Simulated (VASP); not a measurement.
# Adsorption sites of N on Au(111)

Where does N sit on Au(111), and how strongly does it bind?

Main program and level: VASP 6.6.1; PBEsol; plane waves and PAW (Au), in the first sound run; inputs show where later runs differ.

### Step 1. The structure

Symmetry: Fm-3m, No. 225, cubic system. The conventional cell has a = 4.080 Å, b = 4.080 Å, c = 4.080 Å, α = 90.00°, β = 90.00°, γ = 90.00°. Nearest to Au lie 12 Au at 2.88 Å.

Coordinates:

```cif
data_structure
_symmetry_space_group_name_H-M 'P 1'
_symmetry_Int_Tables_number 1
_cell_length_a 2.8850
_cell_length_b 2.8850
_cell_length_c 2.8850
_cell_angle_alpha 60.000
_cell_angle_beta 60.000
_cell_angle_gamma 60.000
_cell_volume 16.98
loop_
_atom_site_label
_atom_site_type_symbol
_atom_site_fract_x
_atom_site_fract_y
_atom_site_fract_z
_atom_site_occupancy
Au1 Au 0.00000 0.00000 0.00000 1
```

### Step 2. The bulk reference, job relaxation, k-mesh 16×16×16

The bulk crystal is relaxed first, so that the slabs are cut at this functional's lattice.

File INCAR:

```
SYSTEM = Au
PREC = Accurate
ENCUT = 570
EDIFF = 1E-06
NELM = 120
ISMEAR = 1
SIGMA = 0.15
LREAL = .FALSE.
ALGO = Normal
GGA = PS
NBANDS = 11
LASPH = .TRUE.
LORBIT = 11
LWAVE = .FALSE.
LCHARG = .FALSE.
KPAR = 4
IBRION = 2
NSW = 30
ISIF = 3
EDIFFG = -0.01
POTIM = 0.4
```

File POSCAR:

```
Au
1.0
    0.0000000000      2.0400000000      2.0400000000
    2.0400000000      0.0000000000      2.0400000000
    2.0400000000      2.0400000000      0.0000000000
Au
1
Direct
    0.0000000000      0.0000000000      0.0000000000
```

File KPOINTS:

```
Automatic mesh
0
Gamma
16 16 16
0 0 0
```

The projector-augmented-wave data sets are Au (PBE family, release 64).

Started as:

```sh
$ mpirun -np 4 vasp_std
```

The program printed:

```text
[banner, memory and clock lines left out]
running    4 mpi-ranks, on    1 nodes
 distrk:  each k-point on    1 cores,    4 groups
 distr:  one band on    1 cores,    1 groups

 POSCAR found type information on POSCAR Au
 POSCAR found :  1 types and       1 ions
|                                                                             |
|               ----> ADVICE to this user running VASP <----                  |
|                                                                             |
|     You enforced a specific xc type in the INCAR file but a different       |
|     [... a line on the potential file left out ...]
|     I HOPE YOU KNOW WHAT YOU ARE DOING!                                     |
|                                                                             |

 LDA part: xc-table for (Slater+PW92), standard interpolation
 POSCAR, INCAR and KPOINTS ok, starting setup
 FFT: planning ... GRIDC
 FFT: planning ... GRID_SOFT
 FFT: planning ... GRID
 WAVECAR not read
 entering main loop
       N       E                     dE             d eps       ncg     rms          rms(c)
DAV:   1     0.509515166475E+02    0.50952E+02   -0.59683E+03  3294   0.959E+02
DAV:   2    -0.361251087045E+01   -0.54564E+02   -0.51453E+02  3571   0.201E+02
DAV:   3    -0.425912457466E+01   -0.64661E+00   -0.64614E+00  3656   0.220E+01
DAV:   4    -0.426112965383E+01   -0.20051E-02   -0.20050E-02  3604   0.139E+00
DAV:   5    -0.426114399981E+01   -0.14346E-04   -0.14345E-04  3673   0.115E-01    0.971E+00
DAV:   6    -0.395000691045E+01    0.31114E+00   -0.89385E-01  3373   0.801E+00    0.599E+00
DAV:   7    -0.392662589557E+01    0.23381E-01   -0.80392E-02  3619   0.237E+00    0.285E+00
DAV:   8    -0.392363760621E+01    0.29883E-02   -0.17966E-03  3430   0.425E-01    0.293E-01
DAV:   9    -0.392362413783E+01    0.13468E-04   -0.85709E-06  3625   0.288E-02    0.121E-02
DAV:  10    -0.392362725545E+01   -0.31176E-05   -0.11435E-06  3431   0.948E-03    0.900E-04
DAV:  11    -0.392362727147E+01   -0.16018E-07   -0.47698E-08  1826   0.193E-03
   1 F= -.39236273E+01 E0= -.39236412E+01  d E =-.392363E+01
 curvature:   0.00 expect dE= 0.000E+00 dE for cont linesearch  0.000E+00
 trial: gam= 0.00000 g(F)=  0.366E-66 g(S)=  0.405E-04 ort = 0.000E+00 (trialstep = 0.100E+01)
 search vector abs. value=  0.405E-04
 bond charge predicted
       N       E                     dE             d eps       ncg     rms          rms(c)
DAV:   1    -0.392419848520E+01   -0.57123E-03   -0.10673E-02  3328   0.101E+00    0.142E-01
DAV:   2    -0.392364899871E+01    0.54949E-03   -0.16518E-03  3295   0.341E-01    0.599E-02
DAV:   3    -0.392362389356E+01    0.25105E-04   -0.10330E-04  3589   0.825E-02    0.431E-02
DAV:   4    -0.392362261318E+01    0.12804E-05   -0.40455E-06  3400   0.151E-02    0.871E-04
DAV:   5    -0.392362261862E+01   -0.54426E-08   -0.70100E-08  1721   0.235E-03
   2 F= -.39236226E+01 E0= -.39236387E+01  d E =0.465285E-05
 trial-energy change:    0.000005  1 .order    0.000003   -0.000040    0.000046
 step:   0.4663(harm=  0.4663)  dis= 0.00000  next Energy=    -3.923637 (dE=-0.944E-05)
 bond charge predicted
       N       E                     dE             d eps       ncg     rms          rms(c)
DAV:   1    -0.392379909624E+01   -0.17648E-03   -0.30379E-03  3328   0.540E-01    0.759E-02
DAV:   2    -0.392364202512E+01    0.15707E-03   -0.46984E-04  3271   0.182E-01    0.316E-02
DAV:   3    -0.392363532512E+01    0.67000E-05   -0.29625E-05  3583   0.442E-02    0.227E-02
DAV:   4    -0.392363600945E+01   -0.68433E-06   -0.11745E-06  3316   0.813E-03
   3 F= -.39236360E+01 E0= -.39236510E+01  d E =-.873798E-05
 curvature:  -0.23 expect dE=-0.116E-06 dE for cont linesearch -0.116E-06
 trial: gam= 0.00000 g(F)=  0.270E-63 g(S)=  0.497E-06 ort =-0.449E-05 (trialstep = 0.893E+00)
 search vector abs. value=  0.497E-06
 reached required accuracy - stopping structural energy minimisation
```

Run time: 18 s. Hardware: 4 MPI ranks of Intel Xeon Platinum 8259CL at 2.50GHz (Skylake/Cascade Lake), shared host; peak memory 0.62 GiB.

Lines that name or quote the potential files are left out of all logs, and their timing lines are given in words.

From OUTCAR (step 2):

```text
ion  position               nearest neighbor table
   1  0.000  0.000  0.000-

  LATTYP: Found a face centered cubic cell.
 ALAT       =     4.0800000000

 Subroutine GETGRP returns: Found 48 space group operations
 (whereof 48 operations were pure point group operations)

The static configuration has the point symmetry O_h .

 Found    145 irreducible k-points:

   k-points           NKPTS =    145   k-points in BZ     NKDIM =    145   number of bands    NBANDS=     11

   dimension x,y,z NGX =    24 NGY =   24 NGZ =   24
   dimension x,y,z NGXF=    48 NGYF=   48 NGZF=   48

   ENCUT  =  570.0 eV  41.89 Ry    6.47 a.u.   5.62  5.62  5.62*2*pi/ulx,y,z

   NELECT =      11.0000    total number of electrons

 k-points in reciprocal lattice and weights: Automatic mesh
   0.00000000  0.00000000  0.00000000       0.000
   0.06250000  0.00000000  0.00000000       0.002
   0.12500000  0.00000000  0.00000000       0.002
   0.18750000  0.00000000  0.00000000       0.002
   0.25000000  0.00000000  0.00000000       0.002
   0.31250000  0.00000000  0.00000000       0.002
   0.37500000  0.00000000  0.00000000       0.002
   0.43750000  0.00000000  0.00000000       0.002
   0.50000000  0.00000000  0.00000000       0.001
[...]
-0.31250000  0.50000000  0.18750000       0.003
  -0.25000000  0.50000000  0.25000000       0.001

 average (electrostatic) potential at core
       1 -64.0433

 E-fermi :   9.2765

 k-point     1 :       0.0000    0.0000    0.0000
  band No.  band energies     occupation
    ...
      2       4.6295      2.00000
      3       4.6295      2.00000
      4       4.6295      2.00000
      5       6.1669      2.00000
      6       6.1669      2.00000
      7      23.8186      0.00000
      8      27.8289      0.00000
      9      27.8289      0.00000
     10      27.8289      0.00000
     11      32.7036      0.00000

 k-point     2 :       0.0625    0.0000    0.0000
  band No.  band energies     occupation
    ...
      2       4.5839      2.00000
      3       4.6769      2.00000
      4       4.6769      2.00000
      5       6.1452      2.00000
      6       6.1452      2.00000
      7      23.9812      0.00000
      8      26.9481      0.00000
      9      27.9927      0.00000
     10      27.9927      0.00000
     11      33.4280      0.00000

 k-point     3 :       0.1250    0.0000    0.0000
  band No.  band energies     occupation
    ...
      2       4.4741      2.00000
      3       4.7952      2.00000
      4       4.7952      2.00000
      5       6.1072      2.00000
      6       6.1072      2.00000
      7      24.2784      0.00000
      8      25.2644      0.00000
      9      28.4471      0.00000
     10      28.4471      0.00000
     11      32.7414      0.00000

  Total       -0.0020724     -0.0020724     -0.0020724      0.0000000      0.0000000      0.0000000
  in kB       -0.1953507     -0.1953507     -0.1953507      0.0000000      0.0000000      0.0000000
  external PRESSURE =      -0.1953507 kB  Pullay stress =       0.0000000 kB

  energy-cutoff  :      570.00
  volume of cell :       17.00
      direct lattice vectors                 reciprocal lattice vectors
    -0.000000000  2.040686641  2.040686641    -0.245015570  0.245015570  0.245015570
     2.040686641 -0.000000000  2.040686641     0.245015570 -0.245015570  0.245015570
     2.040686641  2.040686641  0.000000000     0.245015570  0.245015570 -0.245015570

 POSITION                                       TOTAL-FORCE (eV/Angst)
 -----------------------------------------------------------------------------------
      0.00000      0.00000      0.00000         0.000000      0.000000     -0.000000
 -----------------------------------------------------------------------------------
    total drift:                                0.000000      0.000000     -0.000000

  FREE ENERGIE OF THE ION-ELECTRON SYSTEM (eV)
  ---------------------------------------------------
  free  energy   TOTEN  =        -3.9236360094 eV

  energy  without entropy=       -3.9236808595  energy(sigma->0) =       -3.92365096

 reached required accuracy - stopping structural energy minimisation

 total charge
# of ion       s       p       d       tot
------------------------------------------
    1        0.536   0.360   8.751   9.647

[... 3 further parts left out ...]
```

This run has no spin polarisation. Its electron count is odd, so without a moment it is a metal by construction. The PAW data sets were made with PBE, which is usual practice but a small mismatch for other functionals. The run keeps the 48 symmetry operations of its start, so it cannot find a distortion of lower symmetry.

Little changed from the start: no atom moved by 0.005 Å and no cell edge by 0.1 %.

This step gave:

| Quantity | Value |
| --- | --- |
| electronic cycles | 20 |
| electrons | 11 |
| free energy (TOTEN) | -3.924 eV |
| Fermi energy | 9.277 eV |
| metallic | yes |

The run ended after 3 ionic steps, 0.000 eV below its first step, once forces and stress met EDIFFG = -0.01.

Energy at zero smearing: -3.92365 eV.

### Step 3. The bulk reference, job self-consistent run, k-mesh 20×20×20

File INCAR:

```
SYSTEM = Au
PREC = Normal
ENCUT = 440
EDIFF = 1E-06
NELM = 120
ISMEAR = 1
SIGMA = 0.15
LREAL = .FALSE.
ALGO = Fast
GGA = PS
NBANDS = 11
LASPH = .TRUE.
LORBIT = 11
LWAVE = .FALSE.
LCHARG = .FALSE.
KPAR = 4
```

File POSCAR:

```
Au
1.0
    0.0000000000      2.0406866414      2.0406866414
    2.0406866414      0.0000000000      2.0406866414
    2.0406866414      2.0406866414      0.0000000000
Au
1
Direct
    0.0000000000      0.0000000000      0.0000000000
```

File KPOINTS:

```
Automatic mesh
0
Gamma
20 20 20
0 0 0
```

Started as:

```sh
$ mpirun -np 4 vasp_std
```

The program printed:

```text
[banner, memory and clock lines left out]
running    4 mpi-ranks, on    1 nodes
[...]
[... a notice as in an earlier step ...]

 LDA part: xc-table for (Slater+PW92), standard interpolation
 POSCAR, INCAR and KPOINTS ok, starting setup
[...]
entering main loop
       N       E                     dE             d eps       ncg     rms          rms(c)
DAV:   1     0.400983128171E+02    0.40098E+02   -0.51428E+03  6200   0.772E+02
DAV:   2    -0.376668219722E+01   -0.43865E+02   -0.41382E+02  6411   0.175E+02
DAV:   3    -0.426169425513E+01   -0.49501E+00   -0.49437E+00  6445   0.182E+01
DAV:   4    -0.426328920408E+01   -0.15949E-02   -0.15949E-02  6349   0.121E+00
[...]
RMM:  10    -0.392444105552E+01   -0.15841E-05   -0.80974E-05  6268   0.732E-02    0.777E-02
RMM:  11    -0.392444066348E+01    0.39205E-06   -0.16152E-05  5769   0.284E-02    0.113E-02
RMM:  12    -0.392444070159E+01   -0.38114E-07   -0.17691E-06  4854   0.900E-03
   1 F= -.39244407E+01 E0= -.39245412E+01  d E =0.301363E-03
```

It took 8 s on 4 MPI ranks; peak memory 0.53 GiB; 29 s of CPU time.

From OUTCAR (step 3):

```text
  Total        0.0205197      0.0205197      0.0205197      0.0000000     -0.0000000      0.0000000
  in kB        1.9342906      1.9342906      1.9342906      0.0000000     -0.0000000      0.0000000
  external PRESSURE =       1.9342906 kB  Pullay stress =       0.0000000 kB

 POSITION                                       TOTAL-FORCE (eV/Angst)
 -----------------------------------------------------------------------------------
      0.00000      0.00000      0.00000         0.000000      0.000000      0.000000
 -----------------------------------------------------------------------------------
    total drift:                                0.000000      0.000000      0.000000

  FREE ENERGIE OF THE ION-ELECTRON SYSTEM (eV)
  ---------------------------------------------------
  free  energy   TOTEN  =        -3.9244407016 eV

  energy  without entropy=       -3.9247420649  energy(sigma->0) =       -3.92454116

[... 3 further parts left out ...]
[key lines of the parts left out:]
E-fermi :   9.2836
```

Numbers from this step:

| Item | Value |
| --- | --- |
| electronic cycles | 12 |
| energy at zero smearing | -3.925 eV |
| Fermi energy | 9.284 eV |

Energy at zero smearing: -3.92454 eV.

The run ends at a pressure of 0.19 GPa.

(Continued in part 2 of 8.)

[Lines on the potential files, build, host, timing and source positions are cut from VASP's logs without a mark.]

[Logs are printed without paths, hosts, clocks, repeated set-up lines and the standing remarks that a program may print on its own settings, such as how far it seeks lower states.]

[Hosts, paths, dates, database ids (printed as entryN), source tags and the programs' standing remarks are cut or masked in the printed files.]

[Runs that stopped without an error message from VASP are left out.]

[In band tables of VASP the shares of atoms and orbitals are scaled to a sum of 1 inside the atoms' spheres.]
